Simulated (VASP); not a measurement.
# GeTe3Pb (Pm-3m) in VASP: a series of runs

The runs below take GeTe3Pb through single point, relaxation of cell and atoms, with PBEsol.

All numbers are computed with VASP 6.6.1; they aren't measurements. Logs are shortened: lines on timing, memory, paths and dates and some standing lists are left out, and cuts for length are marked.

### Step 1. The cell of the first run

The structure is cubic, space group Pm-3m (No. 221). Conventional cell: a = 5.359 Å, b = 5.359 Å, c = 5.359 Å, α = 90.00°, β = 90.00°, γ = 90.00°. Within 5.0 Å of Pb (site symmetry m-3m) lie 12 Te at 3.79 Å and 8 Ge at 4.64 Å. Within 3.5 Å of Ge (site symmetry m-3m) lie 6 Te at 2.68 Å. Te (site symmetry 4/mmm) has 2 Ge at 2.68 Å within 3.5 Å.

### Step 2. Single point, PBEsol

INCAR reads:

```
  PREC = Accurate
  ENCUT = 520
  EDIFF = 1E-7
  ISMEAR = 1
  SIGMA = 0.02
  LREAL = F
  LASPH = T
  NELM = 60
  ALGO = Normal
  ISIF = 2
  LWAVE = F
  LCHARG = F
  GGA = PS
  NBANDS = 31
```

KPOINTS reads:

```
regular mesh
0
Gamma
  5 5 5
```

POSCAR reads:

```
GeTe3Pb
1.0
    5.3587157321      0.0000000000      0.0000000000
    0.0000000000      5.3587157321      0.0000000000
    0.0000000000      0.0000000000      5.3587157321
Pb Ge Te
1 1 3
Direct
    0.0000000000      0.0000000000      0.0000000000
    0.5000000000      0.5000000000      0.5000000000
    0.5000000000      0.5000000000      0.0000000000
    0.0000000000      0.5000000000      0.5000000000
    0.5000000000      0.0000000000      0.5000000000
```

Potentials or basis: VASP PAW PBE potentials, release 64 (Pb_d, Ge_d, Te).

Started as:

```console
> cat potpaw_PBE.64/Pb_d/POTCAR potpaw_PBE.64/Ge_d/POTCAR potpaw_PBE.64/Te/POTCAR > POTCAR
> mpirun -np 1 vasp_std > vasp.out
```

OUTCAR:

```text
PREC = Accurate
   ENCUT = 520
   EDIFF = 1E-7
   ISMEAR = 1
   LREAL = F
   LASPH = T
   NELM = 60
   ISIF = 2
   GGA = PS

 ion  position               nearest neighbor table
   1  0.000  0.000  0.000-   3 3.79   4 3.79   5 3.79   4 3.79   5 3.79   3 3.79   4 3.79   4 3.79
                             3 3.79   5 3.79   5 3.79   3 3.79
   2  0.500  0.500  0.500-   3 2.68   4 2.68   5 2.68   3 2.68   5 2.68   4 2.68
   3  0.500  0.500  0.000-   2 2.68   2 2.68   1 3.79   1 3.79   1 3.79   1 3.79
   4  0.000  0.500  0.500-   2 2.68   2 2.68   1 3.79   1 3.79   1 3.79   1 3.79
   5  0.500  0.000  0.500-   2 2.68   2 2.68   1 3.79   1 3.79   1 3.79   1 3.79

  LATTYP: Found a simple cubic cell.
 ALAT       =     5.3587157321

  Lattice vectors:

 A1 = (   5.3587157321,   0.0000000000,   0.0000000000)
 A2 = (   0.0000000000,   5.3587157321,   0.0000000000)
 A3 = (   0.0000000000,   0.0000000000,   5.3587157321)

Analysis of symmetry for initial positions (statically):
=====================================================================
 Subroutine PRICEL returns:
 Original cell was already a primitive cell.

 Routine SETGRP: Setting up the symmetry group for a
 simple cubic supercell.

 Subroutine GETGRP returns: Found 48 space group operations
 (whereof 48 operations were pure point group operations)
 out of a pool of 48 trial point group operations.

The static configuration has the point symmetry O_h .

Analysis of symmetry for dynamics (positions and initial velocities):
=====================================================================
 Subroutine PRICEL returns:
 Original cell was already a primitive cell.

 Routine SETGRP: Setting up the symmetry group for a
 simple cubic supercell.

 Subroutine GETGRP returns: Found 48 space group operations
 (whereof 48 operations were pure point group operations)
 out of a pool of 48 trial point group operations.

The dynamic configuration has the point symmetry O_h .

 Subroutine INISYM returns: Found 48 space group operations
 (whereof 48 operations are pure point group operations),
 and found     1 'primitive' translations

----------------------------------------------------------------------------------------

                                     Primitive cell

  volume of cell :     153.8800

  direct lattice vectors                    reciprocal lattice vectors
     5.358715732  0.000000000  0.000000000     0.186611877  0.000000000  0.000000000
     0.000000000  5.358715732  0.000000000     0.000000000  0.186611877  0.000000000
     0.000000000  0.000000000  5.358715732     0.000000000  0.000000000  0.186611877

  length of vectors
     5.358715732  5.358715732  5.358715732     0.186611877  0.186611877  0.186611877

  position of ions in fractional coordinates (direct lattice)
     0.000000000  0.000000000  0.000000000
     0.500000000  0.500000000  0.500000000
     0.500000000  0.500000000  0.000000000
     0.000000000  0.500000000  0.500000000
     0.500000000  0.000000000  0.500000000

  ion indices of the primitive-cell ions
   primitive index   ion index
                 1           1
                 2           2
                 3           3
                 4           4
                 5           5

----------------------------------------------------------------------------------------

 KPOINTS: regular mesh

Automatic generation of k-mesh.
 Grid dimensions read from file:
 generate k-points for:    5    5    5

 Generating k-lattice:

  Cartesian coordinates                     Fractional coordinates (reciprocal lattice)
     0.037322375  0.000000000  0.000000000     0.200000000  0.000000000  0.000000000
     0.000000000  0.037322375  0.000000000     0.000000000  0.200000000  0.000000000
     0.000000000  0.000000000  0.037322375     0.000000000  0.000000000  0.200000000

  Length of vectors
     0.037322375  0.037322375  0.037322375

  Shift w.r.t. Gamma in fractional coordinates (k-lattice)
     0.000000000  0.000000000  0.000000000

 Subroutine IBZKPT returns following result:
 ===========================================

 Found     10 irreducible k-points:

 Following reciprocal coordinates:
            Coordinates               Weight
  0.000000  0.000000  0.000000      1.000000
  0.200000  0.000000  0.000000      6.000000
  0.400000  0.000000  0.000000      6.000000
  0.200000  0.200000  0.000000     12.000000
  0.400000  0.200000  0.000000     24.000000
  0.400000  0.400000  0.000000     12.000000
  0.200000  0.200000  0.200000      8.000000
  0.400000  0.200000  0.200000     24.000000
  0.400000  0.400000  0.200000     24.000000
  0.400000  0.400000  0.400000      8.000000
   k-points           NKPTS =     10   k-points in BZ     NKDIM =     10   number of bands    NBANDS=     31
   number of dos      NEDOS =    301   number of ions     NIONS =      5
   total plane-waves  NPLWV =  64000
   dimension x,y,z NGX =    40 NGY =   40 NGZ =   40
   dimension x,y,z NGXF=    80 NGYF=   80 NGZF=   80
   ions per type =               1   1   3
   NGX,Y,Z   is equivalent  to a cutoff of  12.41, 12.41, 12.41 a.u.
   NGXF,Y,Z  is equivalent  to a cutoff of  24.82, 24.82, 24.82 a.u.
 SYSTEM =  unknown system
   PREC   = accura    normal or accurate (medium, high low for compatibility)
   ISTART =      0    job   : 0-new  1-cont  2-samecut
   ICHARG =      2    charge: 1-file 2-atom 10-const
   ISPIN  =      1    spin polarized calculation?
   LNONCOLLINEAR =      F non collinear calculations
   LSORBIT =      F    spin-orbit coupling
   LASPH  =      T    aspherical Exc in radial PAW
   ENCUT  =  520.0 eV  38.22 Ry    6.18 a.u.   9.96  9.96  9.96*2*pi/ulx,y,z
   NELM   =     60;   NELMIN=  2; NELMDL= -5     # of ELM steps
   EDIFF  = 0.1E-06   stopping-criterion for ELM
   LREAL  =      F    real-space projection
   EDIFFG = 0.1E-05   stopping-criterion for IOM
   NSW    =      0    number of steps for IOM
   IBRION =     -1    ionic relax: 0-MD 1-quasi-New 2-CG
   NFREE  =      0    steps in history (QN), initial steepest desc. (CG)
   ISIF   =      2    stress and relaxation
   ISYM   =      2    0-nonsym 1-usesym 2-fastsym
   POTIM  = 0.5000    time-step for ionic-motion
   TEBEG  =    0.0;   TEEND  =   0.0 temperature during run
   PSTRESS=    0.0 pullay stress
   NELECT =      46.0000    total number of electrons
   NUPDOWN=      -1.0000    fix difference up-down
   EMIN   =  10.00;   EMAX   =-10.00  energy-range for DOS
   EFERMI =   0.00;   METHOD = LEGACY
   ISMEAR =     1;   SIGMA  =   0.02  broadening in eV -4-tet -1-fermi 0-gaus
   EFERMI_NEDOS =   21; number of points for ismear=-14 and -15
   IALGO  =     38    algorithm
   IMIX   =      4    mixing-type and parameters
     AMIX     =   0.40;   BMIX     =  1.00
     AMIX_MAG =   1.60;   BMIX_MAG =  1.00
  volume/ion in A,a.u.               =      30.78       207.69
  Fermi-wavevector in a.u.,A,eV,Ry     =   1.094628  2.068548 16.302656  1.198211
  Thomas-Fermi vector in A             =   2.230937
   LORBIT       =      0    0 simple, 1 ext, 2 COOP (PROOUT), +10 PAW based schemes
   GGA     = PS    functional components
   LHFCALC =     F    Hartree Fock is set to
   AEXX    =    0.0000 exact exchange contribution
   IVDW    =     0    specifies the selected vdW correction
   LEPSILON=     F    determine dielectric tensor
   LRPA    =     F    only Hartree local field effects (RPA)
 non-spin polarized calculation
 Methfessel and Paxton  Order N= 1 SIGMA  =   0.02
  energy-cutoff  :      520.00
  volume of cell :      153.88
 maximum number of plane-waves:      4155
 NGX is ok and might be reduce to    40
   NGX = 19   NGY = 19   NGZ = 19

 number of electron      45.9999984 magnetization

 Free energy of the ion-electron system (eV)
  ---------------------------------------------------
  ext. energy  EPLUGINS =         0.00000000
  ---------------------------------------------------
  free energy    TOTEN  =       -18.38645628 eV

  energy without entropy =      -18.38609339  energy(sigma->0) =      -18.38633532

 E-fermi :   5.5152     XC(G=0):  -9.6413

 val. band max:        5.5088900928   @ k =   0.4000   0.4000   0.0000
 cond. band min:       5.5646362657   @ k =   0.4000   0.2000   0.0000
 fundamental gap:      0.0557461729
 Fermi energy:         5.5151856452

 k-point     1 :       0.0000    0.0000    0.0000
  band No.  band energies     occupation
      1     -19.1203      2.00000
      2     -19.1203      2.00000
      3     -19.0830      2.00000
      4     -19.0830      2.00000
      5     -19.0830      2.00000
      6     -11.6835      2.00000
[... 23 lines left out ...]
     30       9.7117      0.00000
     31       9.8730      0.00000

 k-point     2 :       0.2000    0.0000    0.0000
  band No.  band energies     occupation
      1     -19.1203      2.00000
      2     -19.1203      2.00000
      3     -19.0831      2.00000
      4     -19.0831      2.00000
      5     -19.0830      2.00000
      6     -11.6833      2.00000
[... 23 lines left out ...]
     30      10.6314      0.00000
     31      10.6653      0.00000

 k-point     3 :       0.4000    0.0000    0.0000
  band No.  band energies     occupation
      1     -19.1204      2.00000
      2     -19.1203      2.00000
      3     -19.0834      2.00000
      4     -19.0834      2.00000
      5     -19.0830      2.00000
      6     -11.6829      2.00000
[... 23 lines left out ...]
     30      12.0538      0.00000
     31      12.1858      0.00000

 k-point     4 :       0.2000    0.2000    0.0000
  band No.  band energies     occupation
      1     -19.1203      2.00000
      2     -19.1203      2.00000
      3     -19.0833      2.00000
      4     -19.0831      2.00000
      5     -19.0831      2.00000
      6     -11.6827      2.00000
[... 159 lines left out ...]
     30      11.3560      0.00000
     31      11.5648      0.00000

 k-point     9 :       0.4000    0.4000    0.2000
  band No.  band energies     occupation
      1     -19.1205      2.00000
      2     -19.1204      2.00000
      3     -19.0837      2.00000
      4     -19.0835      2.00000
      5     -19.0835      2.00000
      6     -11.6843      2.00000
[... 23 lines left out ...]
     30      11.5552      0.00000
     31      11.9173      0.00000

 k-point    10 :       0.4000    0.4000    0.4000
  band No.  band energies     occupation
      1     -19.1205      2.00000
      2     -19.1205      2.00000
      3     -19.0837      2.00000
      4     -19.0837      2.00000
      5     -19.0837      2.00000
      6     -11.6842      2.00000
[... 23 lines left out ...]
     30       9.2018      0.00000
     31      12.1248      0.00000

------------------------ aborting loop because EDIFF is reached ----------------------------------------

  FORCE on cell =-STRESS in cart. coord.  units (eV):
  Direction    XX          YY          ZZ          XY          YZ          ZX
  --------------------------------------------------------------------------------------
  -------------------------------------------------------------------------------------
  Total        0.0390396      0.0390396      0.0390396      0.0000000     -0.0000000     -0.0000000
  in kB        0.4064754      0.4064754      0.4064754      0.0000000     -0.0000000     -0.0000000
  external PRESSURE =       0.4064754 kB  Pullay stress =       0.0000000 kB

 VOLUME and BASIS-vectors are now :
 -----------------------------------------------------------------------------
  energy-cutoff  :      520.00
  volume of cell :      153.88
      direct lattice vectors                 reciprocal lattice vectors
     5.358715732  0.000000000  0.000000000     0.186611877  0.000000000  0.000000000
     0.000000000  5.358715732  0.000000000     0.000000000  0.186611877  0.000000000
     0.000000000  0.000000000  5.358715732     0.000000000  0.000000000  0.186611877

 POSITION                                       TOTAL-FORCE (eV/Angst)
 -----------------------------------------------------------------------------------
      0.00000      0.00000      0.00000         0.000000      0.000000      0.000000
      2.67936      2.67936      2.67936         0.000000      0.000000      0.000000
      2.67936      2.67936      0.00000         0.000000      0.000000      0.000000
      0.00000      2.67936      2.67936         0.000000      0.000000      0.000000
      2.67936      0.00000      2.67936         0.000000      0.000000      0.000000
 -----------------------------------------------------------------------------------
    total drift:                               -0.000000      0.000000     -0.000000

  FREE ENERGIE OF THE ION-ELECTRON SYSTEM (eV)
  ---------------------------------------------------
  free  energy   TOTEN  =       -18.3864562796 eV

  energy  without entropy=      -18.3860933901  energy(sigma->0) =      -18.38633532
```

Wall time 45 s (1 thread of Intel Xeon 6975P-C, shared host); peak memory 0.27 GiB.

What came out:

* Free energy: -18.3865 eV
* Pressure: 0.0 GPa
* Band gap on the k mesh: zero (bands 23 and 24 overlap by 1.34 eV)

Caveat: the PAW data sets were made with another functional, which shifts forces and pressure a little; spin-orbit coupling is left out, which moves the levels of the heavy elements.

### Step 3. Single point, PBEsol

This run uses another cell than the first one, of 31.08 Å³/atom.

INCAR reads:

```
PREC = Accurate
ENCUT = 520
EDIFF = 1E-6
ISMEAR = 1
SIGMA = 0.02
LREAL = False
LASPH = True
NELM = 80
ALGO = Normal
ISIF = 2
LWAVE = False
LCHARG = True
GGA = PS
LELF = True
LVHAR = True
NBANDS = 31
```

KPOINTS reads:

```
Automatic mesh
0
Gamma
  4 4 4
```

POSCAR: that of step 2 with these lines changed.

```diff
@@ -2,5 +2,5 @@
 1.0
-    5.3587157321      0.0000000000      0.0000000000
-    0.0000000000      5.3587157321      0.0000000000
-    0.0000000000      0.0000000000      5.3587157321
+    5.3763993568      0.0000000000      0.0000000000
+    0.0000000000      5.3763993568      0.0000000000
+    0.0000000000      0.0000000000      5.3763993568
 Pb Ge Te
```

Potentials or basis: VASP PAW PBE potentials, release 64 (Pb_d, Ge_d, Te).

Started as:

```console
> cat potpaw_PBE.64/Pb_d/POTCAR potpaw_PBE.64/Ge_d/POTCAR potpaw_PBE.64/Te/POTCAR > POTCAR
> mpirun -np 1 vasp_std > vasp.out
```

Wall time 41 s (1 thread of Intel Xeon 6975P-C, shared host); peak memory 0.26 GiB.

The run converged. Its results:

- Free energy: -18.2804 eV
- Pressure: 0.0 GPa
- Band gap on the k mesh: zero (bands 23 and 24 overlap by 1.64 eV)

Levels at points of the mesh, in eV from the Fermi level:
| k point | band 21 | band 22 | band 23 | band 24 | band 25 | band 26 |
| --- | --- | --- | --- | --- | --- | --- |
| (0.00, 0.00, 0.00) | -1.23 | -0.74 | -0.74 | -0.74 | 3.07 | 3.07 |
| (0.50, 0.00, 0.00) | -1.35 | -0.56 | -0.56 | -0.14 | 1.41 | 1.94 |
| (0.50, 0.50, 0.00) | -1.66 | -0.56 | 0.41 | 0.88 | 0.88 | 0.88 |
| (0.50, 0.50, 0.50) | 0.91 | 0.91 | 0.91 | 1.22 | 1.22 | 1.22 |

Caveat: the PAW data sets were made with another functional, which shifts forces and pressure a little; spin-orbit coupling is left out, which moves the levels of the heavy elements.

### Step 4. Relaxation of cell and atoms, PBEsol

This run uses another cell than the first one, of 19.21 Å³/atom.

INCAR reads:

```
ALGO = Normal
EDIFF = 1E-6
EDIFFG = -0.03
ENCUT = 600
GGA = PS
IBRION = 2
ISIF = 3
ISMEAR = 1
LASPH = True
LCHARG = False
LREAL = False
LWAVE = False
NELM = 100
NSW = 80
PREC = Accurate
SIGMA = 0.02
```

KPOINTS reads:

```
k-points
0
Gamma
  5 5 5
```

POSCAR: that of step 3 with these lines changed.

```diff
@@ -2,5 +2,5 @@
 1.0
-    5.3763993568      0.0000000000      0.0000000000
-    0.0000000000      5.3763993568      0.0000000000
-    0.0000000000      0.0000000000      5.3763993568
+    4.5800000000      0.0000000000      0.0000000000
+    0.0000000000      4.5800000000      0.0000000000
+    0.0000000000      0.0000000000      4.5800000000
 Pb Ge Te
```

Started as:

```console
> cat potpaw_PBE.64/Pb_d/POTCAR potpaw_PBE.64/Ge_d/POTCAR potpaw_PBE.64/Te/POTCAR > POTCAR
> mpirun -np 1 vasp_std > vasp.out
```

Wall time 4.4 min (1 thread of Intel Xeon 6975P-C, shared host); peak memory 0.27 GiB.

Results (log left out):

* Free energy: -18.3726 eV
* Relaxed volume: 30.67 Å³/atom
* Relaxed cell: a = 5.353 Å, b = 5.353 Å, c = 5.353 Å, α = 90.00°, β = 90.00°, γ = 90.00°
* Space group after relaxing (to 0.1 Å): Pm-3m (No. 221)
* Energy gained by relaxing: 1507.1 meV/atom
* Ionic steps: 18
* Pressure after relaxing: 0.2 GPa
* Band gap on the k mesh: zero (bands 23 and 24 overlap by 1.35 eV)

The path:
```
step  energy change (eV)  largest force (eV/Å)  pressure (GPa)  volume (Å³)
   1              0.0000                0.0000           64.26        96.07
   2             -4.2589                0.0000           -7.01       248.01
   3             -7.5285                0.0000           -1.21       156.72
   4             -7.5352                0.0000           -0.21       154.62
   5             -7.5353                0.0000            0.20       153.26
   6             -7.5353                0.0000            0.20       153.27
   7             -7.5353                0.0000            0.18       153.28
   8             -7.5353                0.0000            0.19       153.28
   9             -7.5353                0.0000            0.19       153.28
  10             -7.5353                0.0000            0.19       153.28
  11             -7.5353                0.0000            0.19       153.28
  12             -7.5353                0.0000            0.19       153.28
  13             -7.5353                0.0000            0.20       153.28
  14             -7.5353                0.0000            0.20       153.28
  15             -7.5353                0.0000            0.20       153.29
  16             -7.5353                0.0000            0.18       153.30
  17             -7.5353                0.0000            0.17       153.32
  18             -7.5354                0.0000            0.15       153.37
```

Final structure:
```
Pb Ge Te
1.0
     5.35279    0.00000    0.00000
     0.00000    5.35279    0.00000
     0.00000    0.00000    5.35279
Pb Ge Te
1 1 3
Cartesian
  0.0000 0.0000 5.3528
  2.6764 2.6764 2.6764
  2.6764 2.6764 0.0000
  5.3528 2.6764 2.6764
  2.6764 0.0000 2.6764
```

Levels at points of the mesh, in eV from the Fermi level:
```
           k point  band 20  band 21  band 22  band 23  band 24  band 25  band 26  band 27
(0.00, 0.00, 0.00)    -1.12    -1.12    -0.65    -0.65    -0.65     3.23     3.23     3.23
```

Caveat: the volume moved by over 15 % at a fixed basis, so the end points are rough; the PAW data sets were made with another functional, which shifts forces and pressure a little; spin-orbit coupling is left out, which moves the levels of the heavy elements.

(Part 1 of 2 ends here.)
